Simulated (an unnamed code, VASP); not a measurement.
**Two plane-wave programs on Be3AsN**

```
Be As N
1.0
     3.61004    0.00000    0.00000
     0.00000    3.61004    0.00000
     0.00000    0.00000    3.61004
Be As N
3 1 1
Direct
  0.00000 0.50000 0.50000
  0.50000 0.00000 0.50000
  0.50000 0.50000 0.00000
  0.00000 0.00000 0.00000
  0.50000 0.50000 0.50000
```

The cell comes from a database or a generator and needn't be the stable form of this composition.

Alike in both runs: functional PBE; k mesh 6 × 6 × 6; occupations gaussian, width 0.1 eV; no spin polarisation.

The unnamed code relaxed the structure, and its values are those at the end. VASP's run is a single point on that final structure, the one shown.

|  | VASP | unnamed code |
| --- | --- | --- |
| version | VASP 6.6.1 | unnamed code |
| potentials or method | VASP PAW PBE potentials, release 64 (Be, As, N) | scalar-relativistic, plane waves, PAW |
| plane-wave cutoff (eV) | 520 | 420 |
| valence electrons in the cell | 16 | 26 |

|  | VASP | unnamed code | unnamed code less VASP |
| --- | --- | --- | --- |
| gap on the k mesh at the Fermi level (eV) | 0.86 | 0.87 | +0.016 |
| least direct gap on the mesh (eV) | 1.29 | 1.31 | +0.016 |
| pressure (GPa) | 0.8 | 0.4 | -0.34 |

The two sets of potentials don't hold the same shells in valence.

A k mesh can miss the band edges. A hybrid or GW would open this gap; PBE tends to underestimate it.
